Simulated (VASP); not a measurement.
# ScHg (Fd-3m) in VASP: further runs

ScHg is run at these levels: PBE; tasks: single point.

Program: VASP 6.6.1. These are calculated values, not measurements. Logs are shortened: lines on timing, memory, paths and dates and some standing lists are left out, and cuts for length are marked.

## 1. The cell of the first run

The structure is cubic, space group Fd-3m (No. 227). The conventional cell has a = 7.556 Å, b = 7.556 Å, c = 7.556 Å, α = 90.00°, β = 90.00°, γ = 90.00°. Sc (site symmetry -43m) has 4 Sc at 3.27 Å and 10 Hg at 3.27 to 3.78 Å within 4.3 Å. Hg (site symmetry -43m) has 10 Sc at 3.27 to 3.78 Å and 4 Hg at 3.27 Å within 4.3 Å.

The cell was generated, and may not be a known phase.

## 2. Single point, PBE

The input, INCAR:

```
PREC = Accurate
ENCUT = 500
EDIFF = 1E-6
ISMEAR = 0
SIGMA = 0.1
LREAL = F
LASPH = T
NELM = 120
ALGO = Normal
ISIF = 2
LWAVE = F
LCHARG = T
GGA = PE
LELF = T
LVHAR = T
NBANDS = 31
GGA_COMPAT = F
```

The input, KPOINTS:

```
regular mesh
0
Gamma
  4 4 4
```

The input, POSCAR:

```
ScHg
1.0
    0.0000000000      3.7781337500      3.7781337500
    3.7781337500      0.0000000000      3.7781337500
    3.7781337500      3.7781337500      0.0000000000
Sc Hg
2 2
Direct
    0.5000000000      0.5000000000      0.5000000000
    0.7500000000      0.7500000000      0.7500000000
    0.0000000000      0.0000000000      0.0000000000
    0.2500000000      0.2500000000      0.2500000000
```

Potentials or basis: VASP PAW PBE potentials, release 64 (Sc_sv, Hg).

Launch:

```
$ cat potpaw_PBE.64/Sc_sv/POTCAR potpaw_PBE.64/Hg/POTCAR > POTCAR
$ mpirun -np 1 vasp_std > vasp.out
```

OUTCAR:

```text
PREC = Accurate
   ENCUT = 500
   EDIFF = 1E-6
   ISMEAR = 0
   LREAL = F
   LASPH = T
   NELM = 120
   ISIF = 2
   GGA = PE

 ion  position               nearest neighbor table
   1  0.500  0.500  0.500-   4 3.27   4 3.27   4 3.27   2 3.27   2 3.27   2 3.27   4 3.27   2 3.27

   2  0.750  0.750  0.750-   1 3.27   1 3.27   1 3.27   3 3.27   3 3.27   3 3.27   3 3.27   1 3.27

   3  0.000  0.000  0.000-   2 3.27   2 3.27   2 3.27   4 3.27   4 3.27   4 3.27   4 3.27   2 3.27

   4  0.250  0.250  0.250-   3 3.27   3 3.27   3 3.27   1 3.27   1 3.27   1 3.27   3 3.27   1 3.27

  LATTYP: Found a face centered cubic cell.
 ALAT       =     7.5562675000

  Lattice vectors:

 A1 = (   0.0000000000,   3.7781337500,   3.7781337500)
 A2 = (   3.7781337500,   0.0000000000,   3.7781337500)
 A3 = (   3.7781337500,   3.7781337500,   0.0000000000)

Analysis of symmetry for initial positions (statically):
=====================================================================
 Subroutine PRICEL returns:
 Original cell was already a primitive cell.

 Routine SETGRP: Setting up the symmetry group for a
 face centered cubic supercell.

 Subroutine GETGRP returns: Found 48 space group operations
 (whereof 24 operations were pure point group operations)
 out of a pool of 48 trial point group operations.

The static configuration has the point symmetry T_d .
 The point group associated with its full space group is O_h .

Analysis of symmetry for dynamics (positions and initial velocities):
=====================================================================
 Subroutine PRICEL returns:
 Original cell was already a primitive cell.

 Routine SETGRP: Setting up the symmetry group for a
 face centered cubic supercell.

 Subroutine GETGRP returns: Found 48 space group operations
 (whereof 24 operations were pure point group operations)
 out of a pool of 48 trial point group operations.

The dynamic configuration has the point symmetry T_d .
 The point group associated with its full space group is O_h .

 Subroutine INISYM returns: Found 48 space group operations
 (whereof 24 operations are pure point group operations),
 and found     1 'primitive' translations

----------------------------------------------------------------------------------------

                                     Primitive cell

  volume of cell :     107.8604

  direct lattice vectors                    reciprocal lattice vectors
     0.000000000  3.778133750  3.778133750    -0.132340471  0.132340471  0.132340471
     3.778133750  0.000000000  3.778133750     0.132340471 -0.132340471  0.132340471
     3.778133750  3.778133750  0.000000000     0.132340471  0.132340471 -0.132340471

  length of vectors
     5.343087990  5.343087990  5.343087990     0.229220420  0.229220420  0.229220420

  position of ions in fractional coordinates (direct lattice)
     0.500000000  0.500000000  0.500000000
     0.750000000  0.750000000  0.750000000
     0.000000000  0.000000000  0.000000000
     0.250000000  0.250000000  0.250000000

  ion indices of the primitive-cell ions
   primitive index   ion index
                 1           1
                 2           2
                 3           3
                 4           4

----------------------------------------------------------------------------------------

 KPOINTS: regular mesh

Automatic generation of k-mesh.
 Grid dimensions read from file:
 generate k-points for:    4    4    4

 Generating k-lattice:

  Cartesian coordinates                     Fractional coordinates (reciprocal lattice)
    -0.033085118  0.033085118  0.033085118     0.250000000  0.000000000  0.000000000
     0.033085118 -0.033085118  0.033085118     0.000000000  0.250000000  0.000000000
     0.033085118  0.033085118 -0.033085118     0.000000000  0.000000000  0.250000000

  Length of vectors
     0.057305105  0.057305105  0.057305105

  Shift w.r.t. Gamma in fractional coordinates (k-lattice)
     0.000000000  0.000000000  0.000000000

 Subroutine IBZKPT returns following result:
 ===========================================

 Found      8 irreducible k-points:

 Following reciprocal coordinates:
            Coordinates               Weight
  0.000000  0.000000  0.000000      1.000000
  0.250000  0.000000  0.000000      8.000000
  0.500000  0.000000  0.000000      4.000000
  0.250000  0.250000  0.000000      6.000000
  0.500000  0.250000  0.000000     24.000000
 -0.250000  0.250000  0.000000     12.000000
  0.500000  0.500000  0.000000      3.000000
 -0.250000  0.500000  0.250000      6.000000
   k-points           NKPTS =      8   k-points in BZ     NKDIM =      8   number of bands    NBANDS=     31
   number of dos      NEDOS =    301   number of ions     NIONS =      4
   total plane-waves  NPLWV =  64000
   dimension x,y,z NGX =    40 NGY =   40 NGZ =   40
   dimension x,y,z NGXF=    80 NGYF=   80 NGZF=   80
   ions per type =               2   2
   NGX,Y,Z   is equivalent  to a cutoff of  12.45, 12.45, 12.45 a.u.
   NGXF,Y,Z  is equivalent  to a cutoff of  24.89, 24.89, 24.89 a.u.
 SYSTEM =  unknown system
   PREC   = accura    normal or accurate (medium, high low for compatibility)
   ISTART =      0    job   : 0-new  1-cont  2-samecut
   ICHARG =      2    charge: 1-file 2-atom 10-const
   ISPIN  =      1    spin polarized calculation?
   LNONCOLLINEAR =      F non collinear calculations
   LSORBIT =      F    spin-orbit coupling
   LASPH  =      T    aspherical Exc in radial PAW
   ENCUT  =  500.0 eV  36.75 Ry    6.06 a.u.   9.74  9.74  9.74*2*pi/ulx,y,z
   NELM   =    120;   NELMIN=  2; NELMDL= -5     # of ELM steps
   EDIFF  = 0.1E-05   stopping-criterion for ELM
   LREAL  =      F    real-space projection
   EDIFFG = 0.1E-04   stopping-criterion for IOM
   NSW    =      0    number of steps for IOM
   IBRION =     -1    ionic relax: 0-MD 1-quasi-New 2-CG
   NFREE  =      0    steps in history (QN), initial steepest desc. (CG)
   ISIF   =      2    stress and relaxation
   ISYM   =      2    0-nonsym 1-usesym 2-fastsym
   POTIM  = 0.5000    time-step for ionic-motion
   TEBEG  =    0.0;   TEEND  =   0.0 temperature during run
   PSTRESS=    0.0 pullay stress
   NELECT =      46.0000    total number of electrons
   NUPDOWN=      -1.0000    fix difference up-down
   EMIN   =  10.00;   EMAX   =-10.00  energy-range for DOS
   EFERMI =   0.00;   METHOD = LEGACY
   ISMEAR =     0;   SIGMA  =   0.10  broadening in eV -4-tet -1-fermi 0-gaus
   EFERMI_NEDOS =   21; number of points for ismear=-14 and -15
   IALGO  =     38    algorithm
   IMIX   =      4    mixing-type and parameters
     AMIX     =   0.40;   BMIX     =  1.00
     AMIX_MAG =   1.60;   BMIX_MAG =  1.00
  volume/ion in A,a.u.               =      26.97       181.97
  Fermi-wavevector in a.u.,A,eV,Ry     =   1.232273  2.328658 20.660388  1.518496
  Thomas-Fermi vector in A             =   2.367049
   LORBIT       =      0    0 simple, 1 ext, 2 COOP (PROOUT), +10 PAW based schemes
   GGA     = PE    functional components
   LHFCALC =     F    Hartree Fock is set to
   AEXX    =    0.0000 exact exchange contribution
   IVDW    =     0    specifies the selected vdW correction
   LEPSILON=     F    determine dielectric tensor
   LRPA    =     F    only Hartree local field effects (RPA)
 non-spin polarized calculation
 Gauss-broadening in eV      SIGMA  =   0.10
  energy-cutoff  :      500.00
  volume of cell :      107.86
 maximum number of plane-waves:      2764
 NGX is ok and might be reduce to    40
   NGX = 19   NGY = 19   NGZ = 19

 number of electron      46.0000000 magnetization

 Free energy of the ion-electron system (eV)
  ---------------------------------------------------
  ext. energy  EPLUGINS =         0.00000000
  ---------------------------------------------------
  free energy    TOTEN  =       -12.49378676 eV

  energy without entropy =      -12.45664425  energy(sigma->0) =      -12.47521550

 E-fermi :   2.9703     XC(G=0):  -9.8683

 val. band max:        2.9496921979   @ k =  -0.2500   0.2500   0.0000
 cond. band min:       3.0387541038   @ k =  -0.2500   0.2500   0.0000
 fundamental gap:      0.0890619059
 Fermi energy:         2.9703121415

 k-point     1 :       0.0000    0.0000    0.0000
  band No.  band energies     occupation
      1     -47.6298      2.00000
      2     -47.5932      2.00000
      3     -26.2678      2.00000
      4     -26.2678      2.00000
      5     -26.2678      2.00000
      6     -26.1664      2.00000
[... 23 lines left out ...]
     30       5.0227      0.00000
     31       5.2059      0.00000

 k-point     2 :       0.2500    0.0000    0.0000
  band No.  band energies     occupation
      1     -47.6260      2.00000
      2     -47.5970      2.00000
      3     -26.2731      2.00000
      4     -26.2731      2.00000
      5     -26.2658      2.00000
      6     -26.1695      2.00000
[... 23 lines left out ...]
     30       4.9421      0.00000
     31       5.5257      0.00000

 k-point     3 :       0.5000    0.0000    0.0000
  band No.  band energies     occupation
      1     -47.6207      2.00000
      2     -47.6023      2.00000
      3     -26.2780      2.00000
      4     -26.2780      2.00000
      5     -26.2638      2.00000
      6     -26.1724      2.00000
[... 23 lines left out ...]
     30       4.6629      0.00000
     31       5.1049      0.00000

 k-point     4 :       0.2500    0.2500    0.0000
  band No.  band energies     occupation
      1     -47.6244      2.00000
      2     -47.5985      2.00000
      3     -26.2788      2.00000
      4     -26.2788      2.00000
      5     -26.2534      2.00000
      6     -26.1820      2.00000
[... 23 lines left out ...]
     30       4.9451      0.00000
     31       5.7741      0.00000

 k-point     5 :       0.5000    0.2500    0.0000
  band No.  band energies     occupation
      1     -47.6180      2.00000
      2     -47.6050      2.00000
      3     -26.2871      2.00000
      4     -26.2832      2.00000
      5     -26.2415      2.00000
      6     -26.1941      2.00000
[... 23 lines left out ...]
     30       4.7045      0.00000
     31       5.0027      0.00000

 k-point     6 :      -0.2500    0.2500    0.0000
  band No.  band energies     occupation
      1     -47.6206      2.00000
      2     -47.6023      2.00000
      3     -26.2861      2.00000
      4     -26.2780      2.00000
      5     -26.2506      2.00000
      6     -26.1847      2.00000
[... 23 lines left out ...]
     30       5.0122      0.00000
     31       5.1251      0.00000

 k-point     7 :       0.5000    0.5000    0.0000
  band No.  band energies     occupation
      1     -47.6115      2.00000
      2     -47.6115      2.00000
      3     -26.2881      2.00000
      4     -26.2881      2.00000
      5     -26.2182      2.00000
      6     -26.2182      2.00000
[... 23 lines left out ...]
     30       4.5635      0.00000
     31       4.7871      0.00000

 k-point     8 :      -0.2500    0.5000    0.2500
  band No.  band energies     occupation
      1     -47.6115      2.00000
      2     -47.6115      2.00000
      3     -26.2884      2.00000
      4     -26.2884      2.00000
      5     -26.2177      2.00000
      6     -26.2177      2.00000
[... 23 lines left out ...]
     30       4.6007      0.00000
     31       4.6362      0.00000

------------------------ aborting loop because EDIFF is reached ----------------------------------------

  FORCE on cell =-STRESS in cart. coord.  units (eV):
  Direction    XX          YY          ZZ          XY          YZ          ZX
  --------------------------------------------------------------------------------------
  -------------------------------------------------------------------------------------
  Total       -4.8356821     -4.8356821     -4.8356821      0.0000000      0.0000000      0.0000000
  in kB      -71.8300785    -71.8300785    -71.8300785      0.0000000      0.0000000      0.0000000
  external PRESSURE =     -71.8300785 kB  Pullay stress =       0.0000000 kB

 VOLUME and BASIS-vectors are now :
 -----------------------------------------------------------------------------
  energy-cutoff  :      500.00
  volume of cell :      107.86
      direct lattice vectors                 reciprocal lattice vectors
     0.000000000  3.778133750  3.778133750    -0.132340471  0.132340471  0.132340471
     3.778133750  0.000000000  3.778133750     0.132340471 -0.132340471  0.132340471
     3.778133750  3.778133750  0.000000000     0.132340471  0.132340471 -0.132340471

 POSITION                                       TOTAL-FORCE (eV/Angst)
 -----------------------------------------------------------------------------------
      3.77813      3.77813      3.77813        -0.000000      0.000000      0.000000
      5.66720      5.66720      5.66720         0.000000     -0.000000      0.000000
      0.00000      0.00000      0.00000         0.000000      0.000000      0.000000
      1.88907      1.88907      1.88907        -0.000000     -0.000000     -0.000000
 -----------------------------------------------------------------------------------
    total drift:                               -0.000000      0.000000      0.000000

  FREE ENERGIE OF THE ION-ELECTRON SYSTEM (eV)
  ---------------------------------------------------
  free  energy   TOTEN  =       -12.4937867627 eV

  energy  without entropy=      -12.4566442467  energy(sigma->0) =      -12.47521550
```

Run time: 36 s. Hardware: 1 thread of Intel Xeon 8481C, shared host; peak memory 0.24 GiB.

Results:

* Free energy: -12.4938 eV
* Pressure: -7.2 GPa
* Band gap on the k mesh: zero (bands 23 and 24 overlap by 1.00 eV)

Caveat: the k points lie up to 0.36 Å⁻¹ apart, too coarse for converged energies and pressures of a metal; spin-orbit coupling is left out, which moves the levels of the heavy elements.

## 3. Single point, PBE, collinear spin

This run uses another cell than the first one, of 21.99 Å³/atom.

The input, INCAR:

```
SYSTEM = ScHg
PREC = Accurate
ENCUT = 500
EDIFF = 1E-6
ISMEAR = 0
SIGMA = 0.1
LREAL = .False.
LASPH = .True.
NELM = 200
ALGO = Normal
ISIF = 2
LWAVE = .False.
LCHARG = .False.
ISPIN = 2
MAGMOM = 1 1 0 0
LORBIT = 11
LMAXMIX = 4
GGA = PE
NBANDS = 35
GGA_COMPAT = .False.
```

The input, KPOINTS:

```
Automatic mesh
0
Gamma
  4 4 4
  0 0 0
```

The input, POSCAR:

```
ScHg
1.0
    0.0000000000      3.5295562592      3.5295562592
    3.5295562592      0.0000000000      3.5295562592
    3.5295562592      3.5295562592      0.0000000000
Sc Hg
2 2
Direct
    0.0000000000      0.0000000000      0.0000000000
    0.2500000000      0.2500000000      0.2500000000
    0.5000000000      0.5000000000      0.5000000000
    0.7500000000      0.7500000000      0.7500000000
```

Potentials or basis: VASP PAW PBE potentials, release 64 (Sc_sv, Hg).

Launch:

```
$ cat potpaw_PBE.64/Sc_sv/POTCAR potpaw_PBE.64/Hg/POTCAR > POTCAR
$ mpirun -np 1 vasp_std > vasp.out
```

Run time: 84 s. Hardware: 1 thread of Intel Xeon (Emerald Rapids), shared host; peak memory 0.25 GiB.

Results (log left out):

| Property | Result |
| --- | --- |
| Free energy | -13.1137 eV |
| Pressure | -0.3 GPa |
| Net moment | 1.62 μB per cell |
| Site moments | Sc +0.59; Hg +0.00 μB |
| Valence electrons inside the program's atomic spheres | Sc 9.42; Hg 10.52 |

Levels at points of the mesh, in eV from the Fermi level:
Spin up:
| k point | band 19 | band 20 | band 21 | band 22 | band 23 | band 24 | band 25 | band 26 | band 27 | band 28 |
| --- | --- | --- | --- | --- | --- | --- | --- | --- | --- | --- |
| (0.00, 0.00, 0.00) | -6.93 | -0.80 | -0.80 | -0.80 | 0.38 | 0.38 | 0.41 | 0.49 | 0.49 | 0.49 |
| (0.50, 0.00, 0.00) | -6.08 | -5.30 | -1.46 | -1.46 | -0.16 | -0.11 | -0.11 | 0.40 | 1.55 | 1.55 |
| (0.50, 0.50, 0.00) | -5.34 | -5.34 | -1.28 | -1.28 | -0.90 | -0.90 | 0.05 | 0.05 | 1.36 | 1.36 |
Spin down:
```
           k point  band 19  band 20  band 21  band 22  band 23  band 24  band 25  band 26
(0.00, 0.00, 0.00)    -6.92    -0.16    -0.16    -0.16     0.41     0.71     0.71     0.88
(0.50, 0.00, 0.00)    -6.04    -5.04    -1.23    -1.23     0.62     0.68     0.68     0.72
(0.50, 0.50, 0.00)    -5.27    -5.27    -1.13    -1.13    -0.21    -0.21     0.97     0.97
```

Caveat: the k points lie up to 0.39 Å⁻¹ apart; spin-orbit coupling is left out, which moves the levels of the heavy elements.

The gap in the log of VASP goes by the Fermi energy; the results here count the filled bands.